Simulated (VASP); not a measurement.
Calculation: vdW-DF-cx, VASP's PBE PAW potentials (set 64) (plane waves; VASP 6.6.1).

The input files of a VASP run:

KPOINTS:
```
Automatic mesh
0
Gamma
13 13 13
0 0 0
```

**INCAR**
```
ISMEAR = 1
LWAVE = .False.
EDIFF = 1E-7   ! SCF stop (eV)
PREC = Accurate
ENCUT = 520   ! plane-wave cut-off (eV)
LCHARG = .False.
SYSTEM = Cr
AGGAC = 0.0
GGA = CX
LUSE_VDW = .True.
LREAL = .False.
ALGO = Normal   ! blocked Davidson
ISIF = 2   ! forces and stress, cell fixed
SIGMA = 0.1
NELM = 100
LMAXMIX = 4   ! l cut-off of mixed one-centre charges
LASPH = .True.   ! aspherical one-centre terms
```

File POSCAR:
```
Cr
5.6295860
  0.4999999917   0.0000000000   0.0000000000
  0.0000000000   0.4999999917   0.0000000000
  0.0000000000   0.0000000000   0.4999999917
Cr
2
Cartesian
  0.0000000000   0.0000000000   0.0000000000
  0.2499999958   0.2499999958   0.2499999958
```

POTCAR, in this order: Cr_pv (PBE.64 set). Program: vasp_std.

Output

### OSZICAR
```
       N       E                     dE             d eps       ncg     rms          rms(c)
DAV:   1     0.233362378153E+03    0.23336E+03   -0.14281E+04  2688   0.186E+03
DAV:   2    -0.926327657100E+01   -0.24263E+03   -0.24090E+03  2824   0.502E+02
DAV:   3    -0.171416707999E+02   -0.78784E+01   -0.78406E+01  3488   0.103E+02
DAV:   4    -0.172467694162E+02   -0.10510E+00   -0.10503E+00  3160   0.121E+01
DAV:   5    -0.172492203338E+02   -0.24509E-02   -0.24509E-02  3744   0.149E+00    0.197E+01
DAV:   6    -0.138997943003E+02    0.33494E+01   -0.18921E+01  2824   0.533E+01    0.260E+00
DAV:   7    -0.138674707132E+02    0.32324E-01   -0.17923E-01  2888   0.494E+00    0.157E+00
DAV:   8    -0.138450593793E+02    0.22411E-01   -0.20440E-02  3336   0.203E+00    0.141E-01
DAV:   9    -0.138449615994E+02    0.97780E-04   -0.20686E-03  3296   0.489E-01    0.896E-02
DAV:  10    -0.138449963176E+02   -0.34718E-04   -0.30302E-04  3232   0.226E-01    0.702E-02
DAV:  11    -0.138449496600E+02    0.46658E-04   -0.33404E-04  2824   0.231E-01    0.108E-02
DAV:  12    -0.138449495392E+02    0.12079E-06   -0.31027E-06  3488   0.189E-02    0.801E-03
DAV:  13    -0.138449499673E+02   -0.42808E-06   -0.44578E-07  2864   0.886E-03    0.205E-03
DAV:  14    -0.138449501962E+02   -0.22888E-06   -0.13188E-08  1392   0.154E-03    0.751E-04
DAV:  15    -0.138449501384E+02    0.57810E-07   -0.92760E-09  1360   0.107E-03
   1 F= -.13844950E+02 E0= -.13845106E+02  d E =0.466954E-03
```

OUTCAR:
```
------------------------ aborting loop because EDIFF is reached ----------------------------------------
  FORCE on cell =-STRESS in cart. coord.  units (eV):
  Direction    XX          YY          ZZ          XY          YZ          ZX
  --------------------------------------------------------------------------------------
  Total        0.0506732      0.0506732      0.0506732      0.0000000      0.0000000     -0.0000000
  in kB        3.6404045      3.6404045      3.6404045      0.0000000      0.0000000     -0.0000000
  external PRESSURE =       3.6404045 kB  Pullay stress =       0.0000000 kB
  volume of cell :       22.30
      direct lattice vectors                 reciprocal lattice vectors
     2.814792953  0.000000000  0.000000000     0.355265917  0.000000000  0.000000000
     0.000000000  2.814792953  0.000000000     0.000000000  0.355265917  0.000000000
     0.000000000  0.000000000  2.814792953     0.000000000  0.000000000  0.355265917
 POSITION                                       TOTAL-FORCE (eV/Angst)
 -----------------------------------------------------------------------------------
      0.00000      0.00000      0.00000         0.000000     -0.000000      0.000000
      1.40740      1.40740      1.40740        -0.000000      0.000000     -0.000000
 -----------------------------------------------------------------------------------
    total drift:                                0.000000      0.000000     -0.000000
  FREE ENERGIE OF THE ION-ELECTRON SYSTEM (eV)
  ---------------------------------------------------
  free  energy   TOTEN  =       -13.8449501384 eV

  energy  without entropy=      -13.8454170919  energy(sigma->0) =      -13.84510579
```
(Selected blocks of OUTCAR.)

The crystal is bcc Cr in its two-atom cubic cell, which could hold antiferromagnetic order but is run here without magnetism. It was relaxed first, which changed the volume by -7 %. The run is not spin-polarised, so no magnetic state was tried.
